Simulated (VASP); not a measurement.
The cell holds one Cs (bcc) (211) slab, with vacuum along c, ions free to move until forces fall under 0.03 eV/Å, no reconstruction beyond this cell, dipole correction on.

Input:

```
CELL_PARAMETERS angstrom
      5.32569     0.00000     0.00000
      0.00000     8.69681     0.00000
      0.00000     0.00000    25.16412
ATOMIC_POSITIONS crystal
  Cs 0.49595 0.75000 0.35151
  Cs 0.83827 0.25000 0.44979
  Cs 0.16173 0.75000 0.55021
  Cs 0.50405 0.25000 0.64849
```

Method: PBE GGA, VASP's PBE PAW potentials (set 64) (plane waves; VASP). Run with 400 eV cut-off, 5×4×1 Γ-centred mesh, first-order Methfessel-Paxton smearing of 0.10 eV, potentials Cs_sv.

Slab and bulk use different k-meshes, so the surface energy is good to a few per cent at best. Unless said otherwise, spin-orbit coupling is left out, though it shifts the bands of the heavy elements here.

Question: Predict its surface energy, work function, band gap (on the k-mesh).

Answer: 
```yaml
surface_energy: 0.07 J/m^2
work_function: 1.93 eV
band gap (on the k-mesh): none (metal, semimetal or under 0.01 eV)
```

The cell is a thin slab with vacuum, built from Cs (bcc): (211) face.
